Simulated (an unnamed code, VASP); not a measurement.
# TcTe2: VASP beside the unnamed code, part 2 of 2

One calculation is typed for both programs; each brings its own data sets. How far apart do they land? The structure shown is the end of the unnamed-code relaxation below.

VASP 6.6.1 and the unnamed code.

So far: The starting structure; the unnamed code: relaxation, PBEsol.

## 3. VASP: single point, PBEsol

Level of this step: VASP Kohn-Sham DFT of a periodic cell, PBEsol, VASP PAW PBE potentials, recommended; plane waves and PAW (Tc_pv, Te) (VASP).

The same cell, functional, mesh and smearing now go to VASP, with its own data sets.

Lines of VASP's logs that name or quote its potential files are left out.

The input, INCAR:

```
PREC     = Accurate       # precision mode
ENCUT    = 520            # plane-wave cutoff, eV
EDIFF    = 1E-6           # SCF threshold, eV
ISMEAR   = -1             # smearing method
SIGMA    = 0.02           # smearing width, eV
LREAL    = False          # projectors in reciprocal space
LASPH    = True           # aspherical terms in the spheres
NELM     = 100            # most SCF steps
ALGO     = Normal         # electronic algorithm
ISIF     = 2              # what is computed and relaxed
LWAVE    = False          # write WAVECAR
LCHARG   = True           # write CHGCAR
LDIPOL   = True         
IDIPOL   = 3            
DIPOL    = 0.5 0.5 0.310
GGA      = PS             # functional
LELF     = True           # ELF
LVHAR    = True         
LVACPOTAV= True         
NBANDS   = 20             # bands
```

The input, POSCAR:

```
TcTe2
1.0
    3.6165786090      0.0000000000      0.0000000000
   -1.8082893045      3.1320489502      0.0000000000
    0.0000000000      0.0000000000     31.2316167230
Tc Te
1 2
Direct
    0.0000000000      0.0000000000      0.3096908754
    0.3333333333      0.6666666667      0.3625657650
    0.3333333333      0.6666666667      0.2568159858
```

The input, KPOINTS:

```
Automatic mesh
0
Gamma
  6 6 1
```

PAW data sets: Tc_pv and Te (PBE family, release 64).

Run with:

```sh
$ mpirun -np 1 vasp_std > vasp.out
```

Numbers of over 12 decimals in the logs are rounded to 6 here.

What it wrote:

```text
[banner, memory and clock lines left out]
POSCAR found type information on POSCAR TcTe
 POSCAR found :  2 types and       3 ions
|                                                                             |
|                                                                             |
|     You enforced a specific xc type in the INCAR file but a different       |
|     [... a line on the potential file left out ...]
|     I HOPE YOU KNOW WHAT YOU ARE DOING!                                     |
|                                                                             |

 LDA part: xc-table for (Slater+PW92), standard interpolation
 POSCAR, INCAR and KPOINTS ok, starting setup
 FFT: planning ... GRIDC
 FFT: planning ... GRID_SOFT
 FFT: planning ... GRID
 WAVECAR not read
 entering main loop
N       E                     dE             d eps       ncg     rms          rms(c)
DAV:   1     0.202574410807E+03    0.20257E+03   -0.93469E+03   344   0.862E+02
DAV:   2    -0.719384330899E+01   -0.20977E+03   -0.20582E+03   396   0.206E+02
DAV:   3    -0.187304963708E+02   -0.11537E+02   -0.11271E+02   368   0.556E+01
DAV:   4    -0.189724938327E+02   -0.24200E+00   -0.24133E+00   412   0.756E+00
DAV:   5    -0.189759452673E+02   -0.34514E-02   -0.34514E-02   412   0.901E-01    0.169E+01
DAV:   6    -0.186094779843E+02    0.36647E+00   -0.22450E+00   316   0.917E+00    0.690E+00
DAV:   7    -0.186840610256E+02   -0.74583E-01   -0.36511E+00   324   0.882E+00    0.509E+00
DAV:   8    -0.184196047269E+02    0.26446E+00   -0.13969E+00   304   0.607E+00    0.122E+00
DAV:   9    -0.184207831322E+02   -0.11784E-02   -0.69009E-02   336   0.139E+00    0.589E-01
DAV:  10    -0.184186928198E+02    0.20903E-02   -0.81074E-03   332   0.563E-01    0.218E-01
DAV:  11    -0.184183593339E+02    0.33349E-03   -0.14394E-03   364   0.185E-01    0.998E-02
DAV:  12    -0.184184841604E+02   -0.12483E-03   -0.12223E-04   396   0.552E-02    0.316E-02
DAV:  13    -0.184185729361E+02   -0.88776E-04   -0.38557E-04   340   0.715E-02    0.271E-02
DAV:  14    -0.184186644552E+02   -0.91519E-04   -0.15219E-05   352   0.162E-02    0.185E-02
DAV:  15    -0.184189111300E+02   -0.24667E-03   -0.29392E-05   288   0.246E-02    0.107E-02
DAV:  16    -0.184189969126E+02   -0.85783E-04   -0.66805E-06   336   0.121E-02    0.415E-03
DAV:  17    -0.184190529404E+02   -0.56028E-04   -0.19890E-06   248   0.756E-03    0.346E-03
DAV:  18    -0.184191036569E+02   -0.50717E-04   -0.22744E-06   296   0.616E-03    0.252E-03
DAV:  19    -0.184191095185E+02   -0.58616E-05   -0.87267E-08   272   0.144E-03    0.969E-04
DAV:  20    -0.184191201562E+02   -0.10638E-04   -0.19935E-07   268   0.144E-03    0.117E-03
DAV:  21    -0.184191216879E+02   -0.15316E-05   -0.25769E-08   204   0.749E-04    0.561E-04
DAV:  22    -0.184191230909E+02   -0.14030E-05   -0.20782E-08   204   0.407E-04    0.464E-04
DAV:  23    -0.184191235480E+02   -0.45717E-06   -0.48067E-09   204   0.335E-04
   1 F= -.18419124E+02 E0= -.18418062E+02  d E =-.212338E-02
[... lines that VASP prints between these steps are left out, but for these:]
|                                                                             |
|           W    W    AA    RRRRR   N    N  II  N    N   GGGG   !!!           |
|           W    W   A  A   R    R  NN   N  II  NN   N  G    G  !!!           |
|           W    W  A    A  R    R  N N  N  II  N N  N  G       !!!           |
|           W WW W  AAAAAA  RRRRR   N  N N  II  N  N N  G  GGG   !            |
|           WW  WW  A    A  R   R   N   NN  II  N   NN  G    G                |
|           W    W  A    A  R    R  N    N  II  N    N   GGGG   !!!           |
|                                                                             |
|     Did not find any points to average over, which means that no vacuum     |
|     field-free region was found. Please increase the size of  your cell     |
|     in the dimension of the dipole correction to obtain accurate            |
|     workfunction values.                                                    |
|                                                                             |
```

Parts of OUTCAR (step 3):

```text
 ion  position               nearest neighbor table
   1  0.000  0.000  0.310-   2 2.66   3 2.66   2 2.66   3 2.66   2 2.66   3 2.66
   2  0.333  0.667  0.363-   1 2.66   1 2.66   1 2.66   3 3.30
   3  0.333  0.667  0.257-   1 2.66   1 2.66   1 2.66   2 3.30

----------------------------------------------------------------------------------------

  volume of cell :     353.7699

  direct lattice vectors                    reciprocal lattice vectors
     3.616578609  0.000000000  0.000000000     0.276504428  0.159639906  0.000000000
    -1.808289304  3.132048950  0.000000000     0.000000000  0.319279812  0.000000000
     0.000000000  0.000000000 31.231616723     0.000000000  0.000000000  0.032018836

 Following reciprocal coordinates:
            Coordinates               Weight
  0.000000  0.000000  0.000000      1.000000
  0.166667  0.000000  0.000000      6.000000
  0.333333 -0.000000  0.000000      6.000000
  0.500000 -0.000000  0.000000      3.000000
  0.166667  0.166667  0.000000      6.000000
  0.333333  0.166667  0.000000     12.000000
  0.333333  0.333333  0.000000      2.000000
   k-points           NKPTS =      7   k-points in BZ     NKDIM =      7   number of bands    NBANDS=     20
   number of dos      NEDOS =    301   number of ions     NIONS =      3
   total plane-waves  NPLWV = 188160
   dimension x,y,z NGX =    28 NGY =   28 NGZ =  240
   dimension x,y,z NGXF=    56 NGYF=   56 NGZF=  480
   ions per type =               1   2
   NGX,Y,Z   is equivalent  to a cutoff of  12.87, 12.87, 12.78 a.u.
   NGXF,Y,Z  is equivalent  to a cutoff of  25.74, 25.74, 25.55 a.u.
 SYSTEM =  unknown system
   PREC   = accura    normal or accurate (medium, high low for compatibility)
   ISTART =      0    job   : 0-new  1-cont  2-samecut
   ICHARG =      2    charge: 1-file 2-atom 10-const
   ISPIN  =      1    spin polarized calculation?
[...]
POTIM  = 0.5000    time-step for ionic-motion
   TEBEG  =    0.0;   TEEND  =   0.0 temperature during run
   PSTRESS=    0.0 pullay stress
   NELECT =      25.0000    total number of electrons
   NUPDOWN=      -1.0000    fix difference up-down
   EMIN   =  10.00;   EMAX   =-10.00  energy-range for DOS
   EFERMI =   0.00;   METHOD = LEGACY
   ISMEAR =    -1;   SIGMA  =   0.02  broadening in eV -4-tet -1-fermi 0-gaus
   EFERMI_NEDOS =   21; number of points for ismear=-14 and -15
   IALGO  =     38    algorithm
   IMIX   =      4    mixing-type and parameters
     AMIX     =   0.40;   BMIX     =  1.00
     AMIX_MAG =   1.60;   BMIX_MAG =  1.00
  volume/ion in A,a.u.               =     117.92       795.79
  Fermi-wavevector in a.u.,A,eV,Ry     =   0.676832  1.279028  6.232859  0.458102
  Thomas-Fermi vector in A             =   1.754262
   LORBIT       =      0    0 simple, 1 ext, 2 COOP (PROOUT), +10 PAW based schemes
   GGA     = PS    functional components
   LHFCALC =     F    Hartree Fock is set to
   AEXX    =    0.0000 exact exchange contribution
   IVDW    =     0    specifies the selected vdW correction
   LEPSILON=     F    determine dielectric tensor
   LRPA    =     F    only Hartree local field effects (RPA)
 non-spin polarized calculation
  energy-cutoff  :      520.00
  volume of cell :      353.77
 maximum number of plane-waves:      9573
 NGX is ok and might be reduce to    28
   NGX = 13   NGY = 13   NGZ =117

 dipolmoment           0.000000      0.000000     -0.000014 electrons x Angstroem

 number of electron      25.0000002 magnetization

 dipolmoment           0.000000      0.000000      0.000004 electrons x Angstroem

 Free energy of the ion-electron system (eV)
  ---------------------------------------------------
  PAW double counting   =      2705.88017719    -2622.78463283
  entropy T*S    EENTRO =        -0.00212338
  ext. energy  EPLUGINS =         0.00000000
  ---------------------------------------------------
  free energy    TOTEN  =       -18.41912355 eV

  energy without entropy =      -18.41700017  energy(sigma->0) =      -18.41806186

 E-fermi :  -1.3707

 val. band max:       -1.6153055523   @ k =   0.3333   0.1667   0.0000
 cond. band min:      -1.3568284916   @ k =   0.5000  -0.0000   0.0000
 fundamental gap:      0.2584770606
 Fermi energy:        -1.3706906834

 k-point     1 :       0.0000    0.0000    0.0000
  band No.  band energies     occupation
      1     -40.5242      2.00000
      2     -40.5242      2.00000
      3     -40.4895      2.00000
      4     -15.0475      2.00000
      5     -13.7258      2.00000
      6      -7.2968      2.00000
      7      -4.6658      2.00000
      8      -4.6658      2.00000
      9      -3.8312      2.00000
     10      -3.8312      2.00000
     11      -3.4331      2.00000
     12      -2.6382      2.00000
     13       0.5282      0.00000
     14       0.5282      0.00000
     15       0.8722      0.00000
     16       0.8722      0.00000
     17       2.0696      0.00000
     18       2.3673      0.00000
     19       2.7086      0.00000
     20       3.0522      0.00000

 k-point     2 :       0.1667    0.0000    0.0000
  band No.  band energies     occupation
      1     -40.5405      2.00000
      2     -40.5279      2.00000
      3     -40.4857      2.00000
      4     -14.7096      2.00000
      5     -13.5033      2.00000
      6      -6.9718      2.00000
      7      -5.2817      2.00000
      8      -4.7089      2.00000
      9      -4.3922      2.00000
     10      -4.2017      2.00000
     11      -2.9002      2.00000
     12      -2.8555      2.00000
     13      -0.4241      0.00000
     14      -0.3791      0.00000
     15       0.1340      0.00000
     16       0.7983      0.00000
     17       2.5337      0.00000
     18       2.7937      0.00000
     19       3.1402      0.00000
     20       3.4752      0.00000

 k-point     3 :       0.3333   -0.0000    0.0000
  band No.  band energies     occupation
      1     -40.5730      2.00000
      2     -40.5354      2.00000
      3     -40.4782      2.00000
      4     -13.8784      2.00000
      5     -12.9659      2.00000
      6      -6.9926      2.00000
      7      -5.9478      2.00000
      8      -5.9359      2.00000
      9      -4.8012      2.00000
     10      -3.7132      2.00000
     11      -3.4161      2.00000
     12      -3.3848      2.00000
     13      -1.1298      0.00001
     14      -1.0183      0.00000
     15       0.1638      0.00000
     16       1.1427      0.00000
     17       2.8762      0.00000
     18       3.7074      0.00000
     19       3.8494      0.00000
     20       4.2786      0.00000

------------------------ aborting loop because EDIFF is reached ----------------------------------------

  FORCE on cell =-STRESS in cart. coord.  units (eV):
  Direction    XX          YY          ZZ          XY          YZ          ZX
  --------------------------------------------------------------------------------------
  augment    -5.89083    -5.89083    -6.62592     0.00001    -0.00000     0.00000
  -------------------------------------------------------------------------------------
  Total       -0.0621690     -0.0621690     -0.0225601      0.0000000      0.0000000      0.0000000
  in kB       -0.2815553     -0.2815553     -0.1021715      0.0000000      0.0000000      0.0000000
  external PRESSURE =      -0.2217607 kB  Pullay stress =       0.0000000 kB

 VOLUME and BASIS-vectors are now :
 -----------------------------------------------------------------------------
  energy-cutoff  :      520.00
  volume of cell :      353.77
      direct lattice vectors                 reciprocal lattice vectors
     3.616578609  0.000000000  0.000000000     0.276504428  0.159639906  0.000000000
    -1.808289304  3.132048950  0.000000000     0.000000000  0.319279812  0.000000000
     0.000000000  0.000000000 31.231616723     0.000000000  0.000000000  0.032018836

 POSITION                                       TOTAL-FORCE (eV/Angst)
 -----------------------------------------------------------------------------------
      0.00000      0.00000      9.67215         0.000000     -0.000000     -0.000000
     -0.00000      2.08803     11.32352        -0.000000      0.000000     -0.000026
     -0.00000      2.08803      8.02078         0.000000      0.000000      0.000026
 -----------------------------------------------------------------------------------
    total drift:                                0.000000     -0.000000      0.000041

  FREE ENERGIE OF THE ION-ELECTRON SYSTEM (eV)
  ---------------------------------------------------
  free  energy   TOTEN  =       -18.4191235480 eV

  energy  without entropy=      -18.4170001708  energy(sigma->0) =      -18.41806186

 vacuum level on the upper side and lower side of the slab         2.670         2.670

[... 4 further parts left out ...]
```

## 4. Side by side

Known differences besides the potentials themselves: the unnamed code cuts the interaction across the vacuum, VASP repeats the sheet with a dipole correction (LDIPOL); the data sets hold 47 valence electrons in the unnamed code (on its default PAW (the set named soft_2) files) and 25 in VASP; the cutoff is 500 eV in the unnamed code and 520 eV in VASP; the unnamed code makes its cores anew for this functional, VASP keeps those of its PBE data sets. Total energies have different zeros and are not compared.

The largest component of a force difference here is 3 meV/Å. Where the cell holds vacuum, a pressure given here is an average over it and none of the material.

## 5. Outcome

```yaml
r_m_s_force_difference_single_point_pbesol: 1.6 meV/Å
```

What this shows: The r.m.s. force difference is 1.6 meV/Å (single point, PBEsol), within the 12 meV/Å picked in this series as the mark of a large difference. The data sets hold unlike numbers of valence electrons (47 in the unnamed code and 25 in VASP), so part of the differences may come from the potentials. How closely two codes agree says nothing of how well the functional describes the real material.

[Lines on the potential files, build, host, timing and source positions are cut from VASP's logs without a mark.]

[Logs are printed without paths, hosts, clocks, repeated set-up lines and the standing remarks that a program may print on its own settings, such as how far it seeks lower states.]

[Hosts, paths, dates, database ids (printed as entryN), source tags and the programs' standing remarks are cut or masked in the printed files.]

[VASP runs that did not converge can be left out without a line of their own.]
